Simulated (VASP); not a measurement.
Computed with PBE GGA, VASP's PBE PAW potentials (set 64) (plane waves; VASP).

A VASP calculation is set up with these files.

**INCAR**
```
SYSTEM = SrTe(100) slab
PREC = Normal
ENCUT = 400
EDIFF = 1E-6
NELM = 100
ALGO = Normal
LREAL = .FALSE.
LASPH = .TRUE.
ISMEAR = 0
SIGMA = 0.05
GGA = PE
LMAXMIX = 4
LWAVE = .FALSE.
LCHARG = .FALSE.
NELMIN = 4
LDIPOL = .TRUE.
IDIPOL = 3
DIPOL = 0.5 0.5 0.5
LVHAR = .TRUE.
LORBIT = 11
```

**KPOINTS**
```
Automatic mesh
0
Gamma
4 4 1
0 0 0
```

**POSCAR**
```
SrTe(100) slab
1
    4.7546642576     0.0000000000     0.0000000000
    0.0000000000     4.7546642576     0.0000000000
    0.0000000000     0.0000000000    35.3167266714
Sr Te
6 6
Direct
  0.0000000000   0.5000000000   0.2649348834
  0.5000000000   0.0000000000   0.3559715088
  0.0000000000   0.5000000000   0.4527450138
  0.5000000000   0.0000000000   0.5472549862
  0.0000000000   0.5000000000   0.6440284912
  0.5000000000   0.0000000000   0.7350651166
  0.0000000000   0.5000000000   0.3577724165
  0.5000000000   1.0000000000   0.2600410407
  0.0000000000   0.5000000000   0.5480996343
  0.5000000000   0.0000000000   0.4519003657
  0.0000000000   0.5000000000   0.7399589593
  0.5000000000   1.0000000000   0.6422275835
```

POTCAR, in this order: Sr_sv Te (PBE.64 set). Program: vasp_std. Read from the step before: WAVECAR.

The run wrote:

File OSZICAR:
```
       N       E                     dE             d eps       ncg     rms          rms(c)
DAV:   1    -0.487911832234E+02   -0.48791E+02   -0.15594E-04  1040   0.683E-02    0.268E-02
DAV:   2    -0.487911787360E+02    0.44874E-05   -0.64561E-05   775   0.263E-02    0.247E-02
DAV:   3    -0.487911758556E+02    0.28804E-05   -0.82849E-06   760   0.987E-03    0.177E-02
DAV:   4    -0.487911725930E+02    0.32626E-05   -0.41797E-06   632   0.111E-02    0.913E-03
DAV:   5    -0.487911717077E+02    0.88531E-06   -0.49460E-06   680   0.879E-03
   1 F= -.48791172E+02 E0= -.48791172E+02  d E =-.111280E-20
```

OUTCAR:
```
------------------------ aborting loop because EDIFF is reached ----------------------------------------
  FORCE on cell =-STRESS in cart. coord.  units (eV):
  Direction    XX          YY          ZZ          XY          YZ          ZX
  --------------------------------------------------------------------------------------
  Total       -1.7040814     -1.7040814     -0.2832206      0.0000000      0.0000000      0.0000000
  in kB       -3.4196430     -3.4196430     -0.5683491      0.0000000      0.0000000      0.0000000
  external PRESSURE =      -2.4692117 kB  Pullay stress =       0.0000000 kB
  volume of cell :      798.40
      direct lattice vectors                 reciprocal lattice vectors
     4.754664258  0.000000000  0.000000000     0.210319792  0.000000000  0.000000000
     0.000000000  4.754664258  0.000000000     0.000000000  0.210319792  0.000000000
     0.000000000  0.000000000 35.316726671     0.000000000  0.000000000  0.028315195
 POSITION                                       TOTAL-FORCE (eV/Angst)
 -----------------------------------------------------------------------------------
      0.00000      2.37733      9.35663        -0.000000     -0.000000      0.002496
      2.37733      0.00000     12.57175         0.000000     -0.000000      0.002818
      0.00000      2.37733     15.98947        -0.000000     -0.000000      0.008744
      2.37733      0.00000     19.32725        -0.000000     -0.000000     -0.008744
      0.00000      2.37733     22.74498        -0.000000     -0.000000     -0.002818
      2.37733      0.00000     25.96009         0.000000     -0.000000     -0.002496
      0.00000      2.37733     12.63535        -0.000000      0.000000     -0.002581
      2.37733      0.00000      9.18380        -0.000000     -0.000000      0.004168
      0.00000      2.37733     19.35708        -0.000000     -0.000000     -0.007830
      2.37733      0.00000     15.95964        -0.000000     -0.000000      0.007830
      0.00000      2.37733     26.13293        -0.000000      0.000000     -0.004168
      2.37733      0.00000     22.68138        -0.000000     -0.000000      0.002581
 -----------------------------------------------------------------------------------
    total drift:                                0.000000     -0.000000      0.000000
  FREE ENERGIE OF THE ION-ELECTRON SYSTEM (eV)
  ---------------------------------------------------
  free  energy   TOTEN  =       -48.7911717077 eV

  energy  without entropy=      -48.7911717077  energy(sigma->0) =      -48.79117171

 total charge

# of ion       s       p       d       tot
------------------------------------------
    1        2.009   5.754   0.174   7.937
    2        2.008   5.762   0.179   7.950
    3        2.008   5.762   0.180   7.951
    4        2.008   5.762   0.180   7.951
    5        2.008   5.762   0.179   7.950
    6        2.009   5.754   0.174   7.937
    7        1.336   2.147   0.004   3.487
    8        1.337   2.115   0.003   3.456
    9        1.336   2.140   0.004   3.480
   10        1.336   2.140   0.004   3.480
   11        1.337   2.115   0.003   3.456
   12        1.336   2.147   0.004   3.487
--------------------------------------------------
tot         20.070  47.363   1.087  68.520
```
(Selected blocks of OUTCAR.)

**OUTCAR**
```
 val. band max:       -0.4288224318   @ k =   0.0000   0.0000   0.0000

 cond. band min:       1.4103373737   @ k =   0.0000   0.0000   0.0000


 Fermi energy:        -0.1024795588

 k-point     1 :       0.0000    0.0000    0.0000
  band No.  band energies     occupation
      1     -35.4146      2.00000
      2     -35.4146      2.00000
      3     -35.1647      2.00000
      4     -35.1621      2.00000
      5     -35.1433      2.00000
      6     -35.1433      2.00000
      7     -17.4967      2.00000
      8     -17.4967      2.00000
      9     -17.3609      2.00000
     10     -17.3609      2.00000
     11     -17.3609      2.00000
     12     -17.3609      2.00000
     13     -17.2148      2.00000
     14     -17.1842      2.00000
     15     -17.1717      2.00000
     16     -17.1717      2.00000
     17     -17.1591      2.00000
     18     -17.1591      2.00000
     19     -17.1484      2.00000
     20     -17.1484      2.00000
     21     -17.1451      2.00000
     22     -17.1451      2.00000
     23     -17.1447      2.00000
     24     -17.1375      2.00000
     25     -10.2611      2.00000
     26     -10.1651      2.00000
     27     -10.0010      2.00000
     28      -9.8899      2.00000
     29      -9.7323      2.00000
     30      -9.7315      2.00000
     31      -2.3678      2.00000
     32      -2.3510      2.00000
     33      -2.0398      2.00000
     34      -1.5687      2.00000
     35      -1.1243      2.00000
     36      -1.1077      2.00000
     37      -1.1077      2.00000
     38      -1.0385      2.00000
     39      -1.0385      2.00000
     40      -0.8371      2.00000
     41      -0.8371      2.00000
     42      -0.6700      2.00000
     43      -0.6384      2.00000
     44      -0.6384      2.00000
     45      -0.5040      2.00000
     46      -0.5040      2.00000
     47      -0.4288      2.00000
     48      -0.4288      2.00000
     49       1.4103      0.00000
     50       1.5517      0.00000
     51       1.8126      0.00000
...
```

Unless said otherwise, spin-orbit coupling is left out, though it shifts the bands of the heavy elements here.

The cell is a thin slab with vacuum, built from SrTe (rock salt): (100) face.
